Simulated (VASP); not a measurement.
Here is the system:

```yaml
crystal:
  lattice:
    - [1.26269, -2.18705, 0.00000]
    - [1.26269, 2.18705, 0.00000]
    - [0.00000, 0.00000, 4.17824]
  atoms:
    - { symbol: B, position: [0.66667, 0.33333, 0.50030] }
    - { symbol: B, position: [0.33333, 0.66667, 0.00030] }
    - { symbol: N, position: [0.66667, 0.33333, 0.87470] }
    - { symbol: N, position: [0.33333, 0.66667, 0.37470] }
```

All values below come from LDA (Ceperley-Alder, Perdew-Zunger), VASP's LDA PAW potentials (set 64) (plane waves; VASP). Run with 600 eV cut-off, 18×18×8 Γ-centred mesh, Gaussian smearing of 0.050 eV, potentials B N.

Each row applies one change to this cell, which was relaxed at other settings and keeps the small stress of the first row; at a fixed cut-off the stress holds a Pulay part, so it need not integrate to ΔE exactly. Stress is in GPa, positive when the cell is compressed; gaps are those on the k-mesh, and 0.00 means metallic.

```json
[
 {"change": "none", "ΔE (meV/atom)": "0.0", "σxx": "-0.31", "σyy": "-0.31", "σzz": "-0.22", "largest shear component, with its sign (GPa)": "0.00", "gap (eV)": "4.91"},
 {"change": "atom 4 (N) moved by 0.020 Å along z", "ΔE (meV/atom)": "1.9", "σxx": "-0.01", "σyy": "-0.01", "σzz": "-0.23", "largest shear component, with its sign (GPa)": "0.00", "gap (eV)": "5.07"},
 {"change": "atom 4 (N) moved by -0.020 Å along z", "ΔE (meV/atom)": "2.0", "σxx": "-0.52", "σyy": "-0.52", "σzz": "0.15", "largest shear component, with its sign (GPa)": "0.00", "gap (eV)": "4.75"},
 {"change": "atom 4 (N) moved by 0.040 Å along z", "ΔE (meV/atom)": "7.5", "σxx": "0.35", "σyy": "0.35", "σzz": "0.06", "largest shear component, with its sign (GPa)": "0.00", "gap (eV)": "5.20"},
 {"change": "atom 4 (N) moved by -0.040 Å along z", "ΔE (meV/atom)": "(withheld)", "σxx": "(withheld)", "σyy": "(withheld)", "σzz": "(withheld)", "largest shear component, with its sign (GPa)": "(withheld)", "gap (eV)": "(withheld)"},
 {"change": "atom 4 (N) moved by 0.070 Å along z", "ΔE (meV/atom)": "22.6", "σxx": "1.03", "σyy": "1.03", "σzz": "1.03", "largest shear component, with its sign (GPa)": "0.00", "gap (eV)": "5.20"},
 {"change": "atom 4 (N) moved by -0.070 Å along z", "ΔE (meV/atom)": "25.4", "σxx": "-0.71", "σyy": "-0.71", "σzz": "2.70", "largest shear component, with its sign (GPa)": "0.00", "gap (eV)": "4.31"},
 {"change": "atom 4 (N) moved by 0.100 Å along z", "ΔE (meV/atom)": "45.0", "σxx": "1.84", "σyy": "1.84", "σzz": "2.58", "largest shear component, with its sign (GPa)": "0.00", "gap (eV)": "5.18"},
 {"change": "atom 4 (N) moved by -0.100 Å along z", "ΔE (meV/atom)": "53.2", "σxx": "-0.59", "σyy": "-0.59", "σzz": "5.51", "largest shear component, with its sign (GPa)": "0.00", "gap (eV)": "4.04"},
 {"change": "atom 4 (N) moved by 0.140 Å along z", "ΔE (meV/atom)": "85.7", "σxx": "3.14", "σyy": "3.14", "σzz": "5.45", "largest shear component, with its sign (GPa)": "0.00", "gap (eV)": "5.16"},
 {"change": "atom 4 (N) moved by -0.140 Å along z", "ΔE (meV/atom)": "108.1", "σxx": "-0.12", "σyy": "-0.12", "σzz": "11.02", "largest shear component, with its sign (GPa)": "0.00", "gap (eV)": "3.66"},
 {"change": "atom 4 (N) moved by 0.180 Å along z", "ΔE (meV/atom)": "137.5", "σxx": "4.64", "σyy": "4.64", "σzz": "9.13", "largest shear component, with its sign (GPa)": "0.00", "gap (eV)": "5.13"},
 {"change": "atom 4 (N) moved by -0.180 Å along z", "ΔE (meV/atom)": "(withheld)", "σxx": "(withheld)", "σyy": "(withheld)", "σzz": "(withheld)", "largest shear component, with its sign (GPa)": "(withheld)", "gap (eV)": "(withheld)"}
]
```

### Question
Fill in the missing entries.

### Answer

- atom 4 (N) moved by -0.180 Å along z, ΔE (meV/atom): 185.6
- atom 4 (N) moved by -0.180 Å along z, σxx: 0.68
- atom 4 (N) moved by -0.180 Å along z, σyy: 0.68
- atom 4 (N) moved by -0.180 Å along z, σzz: 18.84
- atom 4 (N) moved by -0.180 Å along z, largest shear component, with its sign (GPa): 0.00
- atom 4 (N) moved by -0.180 Å along z, gap (eV): 3.27
- atom 4 (N) moved by -0.040 Å along z, ΔE (meV/atom): 8.1
- atom 4 (N) moved by -0.040 Å along z, σxx: -0.65
- atom 4 (N) moved by -0.040 Å along z, σyy: -0.65
- atom 4 (N) moved by -0.040 Å along z, σzz: 0.87
- atom 4 (N) moved by -0.040 Å along z, largest shear component, with its sign (GPa): 0.00
- atom 4 (N) moved by -0.040 Å along z, gap (eV): 4.58

Failed runs are left out, and for metals the shear rows, which the mesh's noise covers.

The compound is BN in the wurtzite structure, a metastable high-pressure form.
